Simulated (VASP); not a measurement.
These are LDA (Ceperley-Alder, Perdew-Zunger), VASP's LDA PAW potentials (set 64) (plane waves; VASP) values and carry that method's errors.

VASP input:

**KPOINTS**
```
Regular mesh
0
G
 6 6 1
0 0 0
```

File POSCAR:
```
Sb2Te3
1.0
  4.2610176409   0.0000000000   0.0000000000
 -2.1305088204   3.6901493028   0.0000000000
  0.0000000000   0.0000000000  29.5819214916
Sb Te
6 9
Direct
  0.3333330000   0.6666670000   0.0654828080
  0.3333330000   0.6666670000   0.2678511920
  0.0000000000   1.0000000000   0.3988158080
  0.0000000000   0.0000000000   0.6011841920
  0.6666670000   0.3333330000   0.7321488080
  0.6666670000   0.3333330000   0.9345171920
  0.0000000000   0.0000000000   0.0000000000
  0.0000000000   0.0000000000   0.2107714751
  0.6666670000   0.3333330000   0.1225615249
  0.6666670000   0.3333330000   0.3333330000
  0.6666670000   0.3333330000   0.5441044751
  0.3333330000   0.6666670000   0.4558955249
  0.3333330000   0.6666670000   0.6666670000
  0.3333330000   0.6666670000   0.8774384751
  0.0000000000   0.0000000000   0.7892285249
```

INCAR:
```
ALGO = Normal
EDIFF = 1E-6
EDIFFG = -0.02
ENCUT = 480
IBRION = 2
ISIF = 3
ISMEAR = 0
LASPH = .True.
LCHARG = .False.
LMAXMIX = 4
LREAL = Auto
LWAVE = .False.
NELM = 100
NSW = 60
PREC = Accurate
SIGMA = 0.05
SYSTEM = Sb2Te3
```

POTCAR, in this order: Sb Te (LDA.64 set). Program: vasp_std.

Unless said otherwise, spin-orbit coupling is left out, though it shifts the bands of the heavy elements here.

Task: Estimate the energy per atom (σ→0), volume per atom, band gap (on the k-mesh).

Result: 
```yaml
energy per atom (σ→0): -4.330 eV/atom
band gap (on the k-mesh): 0.16 eV
volume_per_atom: 30.84 Å^3/atom
```

OSZICAR:
```
...
DAV:   1    -0.649483255051E+02   -0.39468E-03   -0.19412E-01   700   0.143E+00    0.188E-01
DAV:   2    -0.649492868136E+02   -0.96131E-03   -0.14868E-02   842   0.353E-01    0.114E-01
DAV:   3    -0.649491849995E+02    0.10181E-03   -0.63231E-04   840   0.951E-02    0.131E-01
DAV:   4    -0.649491779001E+02    0.70994E-05   -0.56369E-05   802   0.268E-02    0.101E-01
DAV:   5    -0.649491250987E+02    0.52801E-04   -0.10065E-04   728   0.294E-02    0.425E-02
DAV:   6    -0.649491244567E+02    0.64196E-06   -0.21442E-05   880   0.130E-02    0.176E-02
DAV:   7    -0.649491244072E+02    0.49539E-07   -0.19195E-06   390   0.473E-03
   8 F= -.64949124E+02 E0= -.64949030E+02  d E =-.164107E-02
```

The compound is Sb2Te3 in the tetradymite structure. This run relaxes it. Symmetry was kept, so distortions that lower it aren't found. The start is the result of an earlier pass.
